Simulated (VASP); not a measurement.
Computed with r2SCAN meta-GGA, VASP's PBE PAW potentials (set 64) (plane waves; VASP 6.6.1).

The input files of a VASP run:

KPOINTS:
```
K-points
0
G
 6 6 3
```

File POSCAR:
```
MgI2
1.0
  2.0750000000  -3.5940050000   0.0000000000
  2.0750000000   3.5940050000   0.0000000000
  0.0000000000   0.0000000000   6.8600000000
Mg I
1 2
Direct
  0.0000000000   0.0000000000   0.0000000000
  0.3333330000   0.6666670000   0.2420000000
  0.6666670000   0.3333330000   0.7580000000
```

INCAR:
```
SYSTEM = MgI2
PREC = Accurate
ENCUT = 400
EDIFF = 1E-6
NELM = 100
ALGO = Normal
LREAL = .FALSE.
LASPH = .TRUE.
ISMEAR = 0
SIGMA = 0.05
METAGGA = R2SCAN
LMIXTAU = .TRUE.
LMAXMIX = 4
LWAVE = .FALSE.
LCHARG = .FALSE.
IBRION = 2
ISIF = 3
NSW = 60
EDIFFG = -0.02
```

POTCAR, in this order: Mg I (PBE.64 set). Program: vasp_std.

Output

### OUTCAR
```
 ion  position               nearest neighbor table
   1  0.000  0.000  0.000-   2 2.91   3 2.91   3 2.91   2 2.91   3 2.91   2 2.91
   2  0.333  0.667  0.242-   1 2.91   1 2.91   1 2.91
   3  0.667  0.333  0.758-   1 2.91   1 2.91   1 2.91
  LATTYP: Found a hexagonal cell.
 ALAT       =     4.1499996313
 C/A-ratio  =     1.6530121950
 Subroutine PRICEL returns:
 Original cell was already a primitive cell.
 Subroutine GETGRP returns: Found 12 space group operations
The static configuration has the point symmetry D_3d.
The dynamic configuration has the point symmetry D_3d.
 Subroutine INISYM returns: Found 12 space group operations
 Subroutine IBZKPT returns following result:
 Found     17 irreducible k-points:

 Following reciprocal coordinates:
            Coordinates               Weight
  0.000000  0.000000  0.000000      1.000000
  0.166667 -0.000000  0.000000      6.000000
  0.333333 -0.000000  0.000000      6.000000
  0.500000 -0.000000  0.000000      3.000000
  0.166667  0.166667  0.000000      6.000000
  0.333333  0.166667  0.000000     12.000000
  0.333333  0.333333  0.000000      2.000000
...
```

File OSZICAR:
```
...
DAV:   3    -0.569258576499E+02    0.30337E-05   -0.23356E-06   272   0.889E-03    0.157E-03
DAV:   4    -0.569258600248E+02   -0.23749E-05   -0.35259E-07   204   0.529E-03    0.245E-03
DAV:   5    -0.569258623939E+02   -0.23691E-05   -0.80619E-08   204   0.284E-03    0.418E-03
DAV:   6    -0.569258605127E+02    0.18813E-05   -0.13040E-07   204   0.348E-03    0.721E-04
DAV:   7    -0.569258594480E+02    0.10646E-05   -0.24168E-08   204   0.173E-03    0.422E-04
DAV:   8    -0.569258598778E+02   -0.42979E-06   -0.45678E-09   204   0.645E-04
   3 F= -.56925860E+02 E0= -.56925860E+02  d E =-.571194E-02
       N       E                     dE             d eps       ncg     rms          rms(c)
DAV:   1    -0.569269268245E+02   -0.10674E-02   -0.55168E-02   408   0.138E+00    0.119E-01
DAV:   2    -0.569269718868E+02   -0.45062E-04   -0.19192E-03   472   0.306E-01    0.689E-02
DAV:   3    -0.569270268351E+02   -0.54948E-04   -0.11766E-04   428   0.955E-02    0.407E-02
DAV:   4    -0.569270003178E+02    0.26517E-04   -0.65483E-05   468   0.499E-02    0.157E-02
DAV:   5    -0.569269953978E+02    0.49200E-05   -0.20024E-05   420   0.441E-02    0.135E-02
DAV:   6    -0.569269959572E+02   -0.55947E-06   -0.86219E-06   408   0.351E-02
   4 F= -.56926996E+02 E0= -.56926996E+02  d E =-.113608E-02
       N       E                     dE             d eps       ncg     rms          rms(c)
DAV:   1    -0.569287152247E+02   -0.17198E-02   -0.49471E-01   408   0.414E+00    0.362E-01
DAV:   2    -0.569294817128E+02   -0.76649E-03   -0.17361E-02   472   0.918E-01    0.210E-01
DAV:   3    -0.569298796761E+02   -0.39796E-03   -0.10087E-03   428   0.273E-01    0.125E-01
DAV:   4    -0.569296650181E+02    0.21466E-03   -0.59147E-04   464   0.149E-01    0.457E-02
DAV:   5    -0.569296029646E+02    0.62053E-04   -0.18868E-04   420   0.133E-01    0.409E-02
DAV:   6    -0.569296468945E+02   -0.43930E-04   -0.77159E-05   408   0.105E-01    0.943E-03
DAV:   7    -0.569296628428E+02   -0.15948E-04   -0.63260E-06   476   0.282E-02    0.282E-03
DAV:   8    -0.569296599329E+02    0.29099E-05   -0.41421E-06   412   0.246E-02    0.158E-03
DAV:   9    -0.569296641550E+02   -0.42221E-05   -0.82078E-07   288   0.105E-02    0.752E-04
DAV:  10    -0.569296638571E+02    0.29786E-06   -0.53301E-08   208   0.232E-03
   5 F= -.56929664E+02 E0= -.56929664E+02  d E =-.380398E-02
       N       E                     dE             d eps       ncg     rms          rms(c)
DAV:   1    -0.569266608315E+02    0.30033E-02   -0.19727E+00   408   0.825E+00    0.747E-01
DAV:   2    -0.569312562975E+02   -0.45955E-02   -0.70212E-02   468   0.184E+00    0.431E-01
DAV:   3    -0.569325815337E+02   -0.13252E-02   -0.37970E-03   436   0.512E-01    0.259E-01
DAV:   4    -0.569317576614E+02    0.82387E-03   -0.24123E-03   460   0.300E-01    0.894E-02
DAV:   5    -0.569314739026E+02    0.28376E-03   -0.84357E-04   416   0.276E-01    0.809E-02
DAV:   6    -0.569316951972E+02   -0.22129E-03   -0.35354E-04   408   0.226E-01    0.195E-02
DAV:   7    -0.569317570694E+02   -0.61872E-04   -0.29521E-05   468   0.620E-02    0.463E-03
DAV:   8    -0.569317552240E+02    0.18453E-05   -0.20258E-05   412   0.536E-02    0.262E-03
DAV:   9    -0.569317672997E+02   -0.12076E-04   -0.41580E-06   424   0.232E-02    0.193E-03
DAV:  10    -0.569317670432E+02    0.25650E-06   -0.11357E-07   240   0.377E-03
   6 F= -.56931767E+02 E0= -.56931767E+02  d E =-.590717E-02
       N       E                     dE             d eps       ncg     rms          rms(c)
DAV:   1    -0.569370504798E+02   -0.52832E-02   -0.36143E-01   408   0.333E+00    0.365E-01
DAV:   2    -0.569348494475E+02    0.22010E-02   -0.83888E-03   480   0.716E-01    0.199E-01
DAV:   3    -0.569331350558E+02    0.17144E-02   -0.24226E-03   480   0.337E-01    0.895E-02
DAV:   4    -0.569330804143E+02    0.54641E-04   -0.80883E-04   436   0.226E-01    0.620E-02
DAV:   5    -0.569324905955E+02    0.58982E-03   -0.88733E-04   416   0.340E-01    0.335E-02
DAV:   6    -0.569330272203E+02   -0.53662E-03   -0.77260E-04   408   0.309E-01    0.113E-02
DAV:   7    -0.569330476401E+02   -0.20420E-04   -0.87063E-06   504   0.290E-02    0.760E-03
DAV:   8    -0.569330598835E+02   -0.12243E-04   -0.12646E-05   408   0.392E-02    0.120E-03
DAV:   9    -0.569330638396E+02   -0.39561E-05   -0.74278E-07   336   0.986E-03    0.775E-04
DAV:  10    -0.569330621090E+02    0.17306E-05   -0.25804E-07   224   0.555E-03    0.748E-04
DAV:  11    -0.569330630761E+02   -0.96708E-06   -0.12351E-07   204   0.365E-03
   7 F= -.56933063E+02 E0= -.56933063E+02  d E =-.129603E-02
       N       E                     dE             d eps       ncg     rms          rms(c)
DAV:   1    -0.569348286381E+02   -0.17665E-02   -0.14301E-01   408   0.210E+00    0.230E-01
DAV:   2    -0.569339651382E+02    0.86350E-03   -0.33046E-03   480   0.450E-01    0.124E-01
DAV:   3    -0.569332837919E+02    0.68135E-03   -0.96453E-04   480   0.213E-01    0.563E-02
DAV:   4    -0.569332561648E+02    0.27627E-04   -0.32751E-04   440   0.145E-01    0.390E-02
DAV:   5    -0.569330476399E+02    0.20852E-03   -0.36077E-04   416   0.214E-01    0.210E-02
DAV:   6    -0.569332335983E+02   -0.18596E-03   -0.31107E-04   412   0.193E-01    0.712E-03
DAV:   7    -0.569332429001E+02   -0.93018E-05   -0.35653E-06   504   0.183E-02    0.476E-03
DAV:   8    -0.569332481104E+02   -0.52103E-05   -0.48631E-06   416   0.242E-02    0.716E-04
DAV:   9    -0.569332505580E+02   -0.24476E-05   -0.28445E-07   304   0.618E-03    0.459E-04
DAV:  10    -0.569332493461E+02    0.12118E-05   -0.98246E-08   212   0.342E-03    0.483E-04
DAV:  11    -0.569332500594E+02   -0.71330E-06   -0.52186E-08   216   0.242E-03
   8 F= -.56933250E+02 E0= -.56933250E+02  d E =-.148302E-02
       N       E                     dE             d eps       ncg     rms          rms(c)
DAV:   1    -0.569340887162E+02   -0.83937E-03   -0.10137E-01   412   0.186E+00    0.196E-01
DAV:   2    -0.569335119925E+02    0.57672E-03   -0.34203E-03   452   0.438E-01    0.106E-01
DAV:   3    -0.569331343111E+02    0.37768E-03   -0.93633E-04   424   0.225E-01    0.429E-02
DAV:   4    -0.569332005578E+02   -0.66247E-04   -0.16689E-04   432   0.114E-01    0.288E-02
DAV:   5    -0.569331300499E+02    0.70508E-04   -0.91488E-05   420   0.928E-02    0.297E-02
DAV:   6    -0.569331912200E+02   -0.61170E-04   -0.48183E-05   408   0.717E-02    0.382E-03
DAV:   7    -0.569331820325E+02    0.91875E-05   -0.27908E-06   472   0.190E-02    0.432E-03
DAV:   8    -0.569331961908E+02   -0.14158E-04   -0.20046E-06   304   0.157E-02    0.103E-03
DAV:   9    -0.569331873039E+02    0.88868E-05   -0.68439E-07   272   0.902E-03    0.702E-04
DAV:  10    -0.569331895132E+02   -0.22093E-05   -0.54538E-08   204   0.228E-03    0.807E-04
DAV:  11    -0.569331892589E+02    0.25431E-06   -0.14186E-08   204   0.118E-03
   9 F= -.56933189E+02 E0= -.56933189E+02  d E =0.608005E-04
       N       E                     dE             d eps       ncg     rms          rms(c)
DAV:   1    -0.569336384489E+02   -0.44894E-03   -0.30438E-02   412   0.102E+00    0.107E-01
DAV:   2    -0.569334378302E+02    0.20062E-03   -0.10416E-03   448   0.241E-01    0.589E-02
DAV:   3    -0.569333587321E+02    0.79098E-04   -0.27493E-04   428   0.122E-01    0.234E-02
DAV:   4    -0.569333554404E+02    0.32917E-05   -0.48401E-05   440   0.595E-02    0.155E-02
DAV:   5    -0.569333573153E+02   -0.18749E-05   -0.27185E-05   436   0.496E-02    0.165E-02
DAV:   6    -0.569333538087E+02    0.35065E-05   -0.12397E-05   408   0.357E-02    0.264E-03
DAV:   7    -0.569333588248E+02   -0.50161E-05   -0.60065E-07   324   0.891E-03    0.202E-03
DAV:   8    -0.569333507199E+02    0.81049E-05   -0.56174E-07   260   0.804E-03    0.396E-04
DAV:   9    -0.569333563794E+02   -0.56594E-05   -0.15901E-07   204   0.426E-03    0.310E-04
DAV:  10    -0.569333556504E+02    0.72897E-06   -0.12392E-08   204   0.119E-03
  10 F= -.56933356E+02 E0= -.56933356E+02  d E =-.105591E-03
```

File OUTCAR:
```
------------------------ aborting loop because EDIFF is reached ----------------------------------------
  FORCE on cell =-STRESS in cart. coord.  units (eV):
  Direction    XX          YY          ZZ          XY          YZ          ZX
  --------------------------------------------------------------------------------------
  Total        0.0164372      0.0164372     -0.0142476     -0.0000000     -0.0000000      0.0000000
  in kB        0.2433119      0.2433118     -0.2109003     -0.0000000     -0.0000000      0.0000000
  external PRESSURE =       0.0919078 kB  Pullay stress =       0.0000000 kB
  volume of cell :      108.24
      direct lattice vectors                 reciprocal lattice vectors
     2.089783199 -3.619610242  0.000000000     0.239259269 -0.138136420 -0.000000000
     2.089783199  3.619610242 -0.000000000     0.239259269  0.138136420  0.000000000
    -0.000000000 -0.000000000  7.154538946     0.000000000  0.000000000  0.139771411
 POSITION                                       TOTAL-FORCE (eV/Angst)
 -----------------------------------------------------------------------------------
      0.00000      0.00000      0.00000         0.000000     -0.000000      0.000000
      2.08978      1.20654      1.66586        -0.000000     -0.000000     -0.008523
      2.08978     -1.20654      5.48868         0.000000      0.000000      0.008523
 -----------------------------------------------------------------------------------
    total drift:                               -0.000000     -0.000000      0.000000
  FREE ENERGIE OF THE ION-ELECTRON SYSTEM (eV)
  ---------------------------------------------------
  free  energy   TOTEN  =       -56.9333556504 eV

  energy  without entropy=      -56.9333556504  energy(sigma->0) =      -56.93335565

 reached required accuracy - stopping structural energy minimisation
```
(Selected blocks of OUTCAR.)

CONTCAR:
```
MgI2
   1.00000000000000
     2.0897831986967264   -3.6196102423158858    0.0000000000000000
     2.0897831986967264    3.6196102423158858   -0.0000000000000001
    -0.0000000000000000   -0.0000000000000001    7.1545389457259869
  Mg              I
     1     2
Direct
     0.0000000000000000    0.0000000000000000    0.0000000000000000
     0.3333330000000032    0.6666669999999968    0.2328399473459504
     0.6666669999999968    0.3333330000000032    0.7671600526540496
```

File OUTCAR:
```
 val. band max:        1.4418491530   @ k =   0.0000   0.0000   0.0000

 cond. band min:       5.6443359140   @ k =   0.5000  -0.0000   0.3333


 Fermi energy:         1.6944595716

 k-point     1 :       0.0000    0.0000    0.0000
  band No.  band energies     occupation
      1     -10.8042      2.00000
      2     -10.1340      2.00000
      3      -1.8258      2.00000
      4       1.0870      2.00000
      5       1.0870      2.00000
      6       1.3976      2.00000
      7       1.4418      2.00000
      8       1.4418      2.00000
      9       5.9681      0.00000
     10       6.9837      0.00000
     11       8.7865      0.00000
     12       8.7865      0.00000

 k-point     2 :       0.1667   -0.0000    0.0000
  band No.  band energies     occupation
      1     -10.6626      2.00000
      2     -10.0585      2.00000
      3      -1.6481      2.00000
      4       0.1282      2.00000
      5       0.6425      2.00000
      6       0.7890      2.00000
      7       1.3450      2.00000
      8       1.3770      2.00000
      9       6.7622      0.00000
     10       7.5506      0.00000
     11       8.3485      0.00000
     12       9.1950      0.00000

 k-point     3 :       0.3333   -0.0000    0.0000
  band No.  band energies     occupation
      1     -10.3268      2.00000
      2      -9.9230      2.00000
      3      -1.5682      2.00000
      4      -1.0267      2.00000
      5      -0.3055      2.00000
      6       0.3571      2.00000
      7       1.0546      2.00000
      8       1.1591      2.00000
      9       6.1619      0.00000
     10       7.6391      0.00000
     11       8.0960      0.00000
     12       9.3094      0.00000

 k-point     4 :       0.5000   -0.0000    0.0000
  band No.  band energies     occupation
      1     -10.0955      2.00000
      2      -9.8966      2.00000
      3      -2.0111      2.00000
      4      -1.3082      2.00000
      5      -0.1806      2.00000
      6       0.1788      2.00000
...
```

Energy and stress use the plane-wave basis of the starting cell. Unless said otherwise, spin-orbit coupling is left out, though it shifts the bands of the heavy elements here.

The compound is MgI2 in the 1T layered structure. This run relaxes it. Symmetry was kept, so distortions that lower it aren't found. The start is a generated cell that had not been relaxed before.
